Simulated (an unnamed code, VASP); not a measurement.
# Cross-check of BAs between VASP and the unnamed code, part 2 of 2

Wanted: the spread between two codes on one cell, functional and k mesh. The cell is taken from a series of runs on this material, whose earlier steps may have relaxed, scaled, displaced or heated it; both programs get it as it stands.

VASP 6.6.1 and the unnamed code.

So far: The starting structure; the unnamed code: single point, PBE, pair 1; VASP: single point, PBE, pair 1; Side by side; the unnamed code: single point, PBE, pair 2; VASP: single point, PBE, pair 2.

## Step 7: Side by side

What differs besides the data sets and the points named for the pairs above, as far as they apply: the data sets hold 36 valence electrons in the unnamed code (on its PAW soft_1 files) and 16 in VASP. Total energies have different zeros and are not compared.

The two programs side by side:

```
              quantity  unnamed  VASP  difference
gap on the k mesh (eV)   0.520  0.510      +0.010
```

A gap on the mesh is an upper bound, since the band edges may lie between its points. Where the cell holds vacuum, a pressure given here is an average over it and none of the material.

## Step 8: unnamed code: single point, PBE, pair 3

With cell and atoms fixed, the geometry can't cause a difference; cores, projectors, grids and the points listed under the comparison can.

The cell is taken from a series of runs on this material, whose earlier steps may have relaxed, scaled, displaced or heated it; both programs get it as it stands.

input.yaml

```yaml
crystal:
  lattice:
    - [3.3716398005, 0.0, 0.0]
    - [-1.6858199002, 2.9199257196, 0.0]
    - [0.0, 0.0, 31.5]
  atoms:
    - { symbol: B, position: [0.3333333333, 0.6666666667, 0.4338538402] }
    - { symbol: As, position: [0.6666666667, 0.3333333333, 0.4341717856] }
    - { symbol: B, position: [0.3333333333, 0.6666666667, 0.5661461598] }
    - { symbol: As, position: [0.6666666667, 0.3333333333, 0.5658282144] }
  periodic: [true, true, false]
kpoints:
  mp_grid: { grid: [6, 6, 1] }
  band_path:
    path:
      - [0, 0, 0]
      - [0.5, 0, 0]
      - [0.3333333333333, 0.3333333333333, 0]
      - [0, 0, 0]
    npoints: 10
hamiltonian:
  xc: pbe
  pseudopotentials: { kind: paw, paw: { folder: soft_1 } }
scf:
  occupations: { method: fermi_dirac, width: 0.02 }
  n_extra_bands: 5
output:
  eigenvalues: true
  write_density: true
  write_potential: true
  elf: true
  volumetric_format: npy
```

Started as:

```bash
$ dft run input.yaml --threads 4 --pin off --max-ram 17510MiB --backend cpu --events-out ev --progress --plain --runs-dir out
```

Numbers of over 12 decimals in the logs are rounded to 6 here.

Output:

```text
[...]
Crystal: 4 atoms, lattice volume = 310.116 Å³
Basis set: ecut = 420 eV, 6141 PW (Γ)
Bands: 23, of which v1, the nominal top of the filled ones, is band 18 counted from 1 (17 counted from 0)
Symmetry: 12 space group operations
[...]
k-points: 7 of 36 (time reversal used)
[...]
k-point 1: bands = [... 14 lower, -8.4401, -8.0743, -7.1674, -7.1358, -1.2815 (-1.2815°), -1.1573 (-1.1573°), -0.8413 (-0.8414°), -0.1718, ... 1 higher]
  k-point 2: bands = [... 14 lower, -8.1586, -8.1235, -7.5784, -6.8543, -2.1296, -1.9935, -1.9161, -1.3054, ... 1 higher]
  k-point 6: bands = [... 14 lower, -10.9861, -10.9210, -5.2861, -4.5658, -4.4497, -3.9182, 0.8378, 1.5545, ... 1 higher]
  ° read free of the cell's end (the report's vacuum.weakly_bound_levels)
[key lines of the parts left out:]
SCF converged after 8 iterations
Free energy (F): -10022.638183 eV
Fermi energy:    -4.507772 eV
```

The job ended after 4.4 s (4 threads of Arm Neoverse V1, shared host; peak memory 0.56 GiB).

## Step 9: VASP: single point, PBE, pair 3

The same cell, functional, mesh and smearing now go to VASP, with its own data sets.

INCAR

```
SYSTEM = BAs
PREC = Accurate
ENCUT = 420
EDIFF = 1E-06
NELM = 120
ISMEAR = -1
SIGMA = 0.02
LREAL = .FALSE.
ALGO = Normal
GGA = PE
NBANDS = 14
LORBIT = 11
LWAVE = .FALSE.
LCHARG = .FALSE.
ISIF = 2
LDIPOL = .TRUE.
IDIPOL = 3
DIPOL = 0.5 0.5 0.5
LVHAR = .TRUE.
LASPH = .TRUE.
GGA_COMPAT = .FALSE.
EFERMI = MIDGAP
NELMDL = -8
KPAR = 2
```

POSCAR

```
BAs
1.0
    3.3716398005      0.0000000000      0.0000000000
   -1.6858199002      2.9199257196      0.0000000000
    0.0000000000      0.0000000000     31.5000000000
B As
2 2
Direct
    0.3333333333      0.6666666667      0.4338538402
    0.3333333333      0.6666666667      0.5661461598
    0.6666666666      0.3333333334      0.4341717856
    0.6666666666      0.3333333334      0.5658282144
```

KPOINTS

```
Automatic mesh
0
Gamma
6 6 1
0 0 0
```

The projector-augmented-wave data sets are B and As (PBE family, release 64).

Started as:

```bash
$ mpirun -np 2 vasp_std
```

Output:

```text
[... set-up lines as in an earlier step ...]
 entering main loop
       N       E                     dE             d eps       ncg     rms          rms(c)
DAV:   1     0.102087203915E+03    0.10209E+03   -0.43787E+03   196   0.661E+02
DAV:   2    -0.110026199888E+02   -0.11309E+03   -0.10199E+03   310   0.136E+02
DAV:   3    -0.223259955831E+02   -0.11323E+02   -0.11178E+02   250   0.563E+01
DAV:   4    -0.226330423175E+02   -0.30705E+00   -0.30605E+00   270   0.105E+01
[...]
DAV:  23    -0.212209480715E+02   -0.30927E-05   -0.62686E-08   146   0.988E-04    0.216E-04
DAV:  24    -0.212209498542E+02   -0.17827E-05   -0.16544E-08   170   0.556E-04    0.867E-05
DAV:  25    -0.212209500942E+02   -0.23992E-06   -0.19989E-09   176   0.186E-04
   1 F= -.21220950E+02 E0= -.21220406E+02  d E =-.108828E-02
```

Parts of OUTCAR (step 9):

```text
  Total        1.1509742      1.1509742      0.4511002      0.0000000      0.0000000      0.0000000
  in kB        5.9463797      5.9463797      2.3305586      0.0000000      0.0000000      0.0000000
  external PRESSURE =       4.7411060 kB  Pullay stress =       0.0000000 kB

 POSITION                                       TOTAL-FORCE (eV/Angst)
 -----------------------------------------------------------------------------------
     -0.00000      1.94662     13.66640        -0.000000      0.000000     -0.034994
     -0.00000      1.94662     17.83360        -0.000000      0.000000      0.034994
      1.68582      0.97331     13.67641         0.000000     -0.000000     -0.076144
      1.68582      0.97331     17.82359         0.000000     -0.000000      0.076144
 -----------------------------------------------------------------------------------
    total drift:                                0.000001     -0.000001     -0.000000

  FREE ENERGIE OF THE ION-ELECTRON SYSTEM (eV)
  ---------------------------------------------------
  free  energy   TOTEN  =       -21.2209500942 eV

  energy  without entropy=      -21.2198618124  energy(sigma->0) =      -21.22040595

[... 1 part as in an earlier step ...]

[... 2 further parts left out ...]
[key lines of the parts left out:]
E-fermi :  -2.6217
```

## Step 10: Side by side

What differs besides the data sets and the points named for the pairs above, as far as they apply: the data sets hold 36 valence electrons in the unnamed code (on its PAW soft_1 files) and 16 in VASP. Total energies have different zeros and are not compared.

Both answers:

```
              quantity  unnamed  VASP  difference
gap on the k mesh (eV)   0.116  0.106      +0.010
```

A gap on the mesh is an upper bound, since the band edges may lie between its points. Where the cell holds vacuum, a pressure given here is an average over it and none of the material.

## Step 11: Outcome

- difference in gap on the k mesh (single point, PBE, pair 1): 0.010 eV
- difference in gap on the k mesh (single point, PBE, pair 2): 0.010 eV
- difference in gap on the k mesh (single point, PBE, pair 3): 0.010 eV

What this shows: The difference in gap on the k mesh is 0.010 eV (single point, PBE, pair 3), within the 0.08 eV picked in this series as the mark of a large difference. The data sets hold unlike numbers of valence electrons (36 in the unnamed code and 16 in VASP), so part of the differences may come from the potentials. 4 further pairs of this series are not shown here. Such differences can come from data sets, numerical settings and the points named under the comparisons, not from the functional's error against experiment.

[Lines on the potential files, build, host, timing and source positions are cut from VASP's logs without a mark.]

[Logs are printed without paths, hosts, clocks, repeated set-up lines and the standing remarks that a program may print on its own settings, such as how far it seeks lower states.]

[Hosts, paths, dates, database ids (printed as entryN), source tags and the programs' standing remarks are cut or masked in the printed files.]

[VASP runs that did not converge can be left out without a line of their own.]
